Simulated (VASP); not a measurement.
Output of a VASP run:

### OSZICAR
```
       N       E                     dE             d eps       ncg     rms          rms(c)
DAV:   1     0.220758026348E+03    0.22076E+03   -0.17448E+04  6768   0.118E+03
DAV:   2    -0.734971904248E+02   -0.29426E+03   -0.28421E+03  6060   0.353E+02
DAV:   3    -0.886444355329E+02   -0.15147E+02   -0.14777E+02  6958   0.887E+01
DAV:   4    -0.889656863482E+02   -0.32125E+00   -0.32005E+00  6474   0.125E+01
DAV:   5    -0.889723237000E+02   -0.66374E-02   -0.66561E-02  6682   0.213E+00    0.146E+01
DAV:   6    -0.855452254263E+02    0.34271E+01   -0.31080E+01  6230   0.618E+01    0.182E+01
DAV:   7    -0.822149365886E+02    0.33303E+01   -0.60024E+00  6036   0.297E+01    0.625E+00
DAV:   8    -0.818569325047E+02    0.35800E+00   -0.84502E-01  6074   0.647E+00    0.396E+00
DAV:   9    -0.817149022802E+02    0.14203E+00   -0.39225E-01  6270   0.488E+00    0.200E+00
DAV:  10    -0.819319341282E+02   -0.21703E+00   -0.12495E-01  6012   0.300E+00    0.833E-01
DAV:  11    -0.819782351462E+02   -0.46301E-01   -0.26721E-02  6420   0.109E+00    0.292E-01
DAV:  12    -0.819870546968E+02   -0.88196E-02   -0.62546E-03  6084   0.507E-01    0.125E-01
DAV:  13    -0.819880063118E+02   -0.95161E-03   -0.74685E-04  6314   0.158E-01    0.766E-02
DAV:  14    -0.819880774775E+02   -0.71166E-04   -0.17096E-04  6096   0.101E-01    0.382E-02
DAV:  15    -0.819880872639E+02   -0.97864E-05   -0.83764E-05  6002   0.610E-02    0.301E-02
DAV:  16    -0.819881178555E+02   -0.30592E-04   -0.50901E-06  6306   0.204E-02    0.193E-02
DAV:  17    -0.819881354330E+02   -0.17577E-04   -0.83821E-06  6116   0.209E-02    0.296E-03
DAV:  18    -0.819881474768E+02   -0.12044E-04   -0.11667E-06  6182   0.801E-03    0.159E-03
DAV:  19    -0.819881463004E+02    0.11764E-05   -0.64638E-08  3222   0.189E-03    0.688E-04
DAV:  20    -0.819881461806E+02    0.11981E-06   -0.18583E-08  3030   0.100E-03    0.196E-04
DAV:  21    -0.819881465674E+02   -0.38678E-06   -0.65242E-09  3004   0.556E-04    0.758E-05
DAV:  22    -0.819881466213E+02   -0.53980E-07   -0.87331E-10  2984   0.223E-04
   1 F= -.81988147E+02 E0= -.81988147E+02  d E =0.000000E+00  mag=     7.4030
       N       E                     dE             ncg
```

OUTCAR:
```
------------------------ aborting loop because EDIFF is reached ----------------------------------------
  FORCE on cell =-STRESS in cart. coord.  units (eV):
  Direction    XX          YY          ZZ          XY          YZ          ZX
  --------------------------------------------------------------------------------------
  Total        0.2231654      0.2231654      0.2663221      0.0000000     -0.0000000      0.0000000
  in kB        4.1887062      4.1887063      4.9987359      0.0000000     -0.0000000      0.0000000
  external PRESSURE =       4.4587161 kB  Pullay stress =       0.0000000 kB
  volume of cell :       85.36
      direct lattice vectors                 reciprocal lattice vectors
     4.139670072  0.000000000  0.000000000     0.241565145  0.139467699  0.000000000
    -2.069835036  3.585059507  0.000000000     0.000000000  0.278935398  0.000000000
     0.000000000  0.000000000  5.751689393     0.000000000  0.000000000  0.173861962
 POSITION                                       TOTAL-FORCE (eV/Angst)
 -----------------------------------------------------------------------------------
      0.00000      0.00000      0.00000        -0.000000      0.000000      0.000000
      0.00000      0.00000      2.87584        -0.000000      0.000000      0.000000
     -0.00000      2.39004      1.43792         0.000000     -0.000000      0.000000
      2.06984      1.19502      4.31377        -0.000000     -0.000000      0.000000
 -----------------------------------------------------------------------------------
    total drift:                               -0.000000      0.000000      0.000000
  FREE ENERGIE OF THE ION-ELECTRON SYSTEM (eV)
  ---------------------------------------------------
  free  energy   TOTEN  =       -81.9881466213 eV

  energy  without entropy=      -81.9881466213  energy(sigma->0) =      -81.98814662

 total charge

# of ion       s       p       d       tot
------------------------------------------
    1        0.295   6.228   4.974  11.497
    2        0.295   6.228   4.974  11.497
    3        1.127   1.319   0.040   2.485
    4        1.127   1.319   0.040   2.485
--------------------------------------------------
tot          2.845  15.093  10.028  27.965

 magnetization (x)

# of ion       s       p       d       tot
------------------------------------------
    1        0.043   0.035   3.743   3.821
    2        0.043   0.035   3.743   3.821
    3        0.013  -0.197   0.005  -0.179
    4        0.013  -0.197   0.005  -0.179
--------------------------------------------------
tot          0.112  -0.325   7.496   7.283

 Electric field gradients after diagonalization (V/A^2)
 (convention: |V_zz| > |V_xx| > |V_yy|)
----------------------------------------------------------------------
 ion       V_xx      V_yy      V_zz     asymmetry (V_yy - V_xx)/ V_zz
----------------------------------------------------------------------
   1      14.526    14.522   -29.047       0.000
   2      14.526    14.522   -29.047       0.000
   3     -22.895   -22.895    45.789       0.000
   4     -22.895   -22.895    45.789       0.000
```
(Selected blocks of OUTCAR.)

File POSCAR:
```
MnSb
1
    4.1396700722     0.0000000000     0.0000000000
   -2.0698350361     3.5850595071     0.0000000000
    0.0000000000     0.0000000000     5.7516893928
Mn Sb
2 2
Direct
  0.0000000000   0.0000000000   0.0000000000
  0.0000000000   0.0000000000   0.5000000000
  0.3333330000   0.6666670000   0.2500000000
  0.6666670000   0.3333330000   0.7500000000
```

Problem. Write an INCAR and KPOINTS that could have produced this output.

Solution. One answer among several that fit: the input of the run itself, r2SCAN meta-GGA, plane waves, VASP's PBE PAW potentials (set 64).

KPOINTS_OPT:
```
k-points along high-symmetry lines
6
Line-mode
Reciprocal
  0.000000   0.000000   0.000000 ! GAMMA
  0.500000   0.000000   0.000000 ! M

  0.500000   0.000000   0.000000 ! M
  0.333333   0.333333   0.000000 ! K

  0.333333   0.333333   0.000000 ! K
  0.000000   0.000000   0.000000 ! GAMMA

  0.000000   0.000000   0.000000 ! GAMMA
  0.000000   0.000000   0.500000 ! A

  0.000000   0.000000   0.500000 ! A
  0.500000   0.000000   0.500000 ! L

  0.500000   0.000000   0.500000 ! L
  0.333333   0.333333   0.500000 ! H

  0.333333   0.333333   0.500000 ! H
  0.000000   0.000000   0.500000 ! A

  0.500000   0.000000   0.500000 ! L
  0.500000   0.000000   0.000000 ! M

  0.333333   0.333333   0.500000 ! H
  0.333333   0.333333   0.000000 ! K
```

File KPOINTS:
```
Automatic
0
gamma
  10 10 6
0 0 0
```

### INCAR
```
! general
SYSTEM  = MnSb
PREC    = Accurate
ENCUT   = 400   ! plane-wave cut-off (eV)
LREAL   = .FALSE.
LASPH   = .TRUE.

! electronic loop
EDIFF   = 1E-7   ! SCF stop (eV)
NELM    = 100   ! most electronic steps
ALGO    = Normal
LMAXMIX = 4   ! l cut-off of mixed one-centre charges
LMIXTAU = .TRUE.

! smearing
ISMEAR  = -5   ! tetrahedra, Bloechl

! functional
METAGGA = R2SCAN

! spin
ISPIN   = 2
MAGMOM  = 2*3.8 2*-0.2

! ions
ISIF    = 2

! output
LWAVE   = .FALSE.
LCHARG  = .FALSE.
LORBIT  = 11   ! lm-projected
NEDOS   = 601

! other
LEFG    = .TRUE.
```

POTCAR, in this order: Mn_pv Sb (PBE.64 set). Program: vasp_std.

For a metal the tetrahedron method with Blöchl corrections gives inexact stress and forces.

The structure was generated: MnSb was put into the NiAs type type (P6_3/mmc), which need not be its known phase. It was relaxed first, which changed the volume by -18 %.
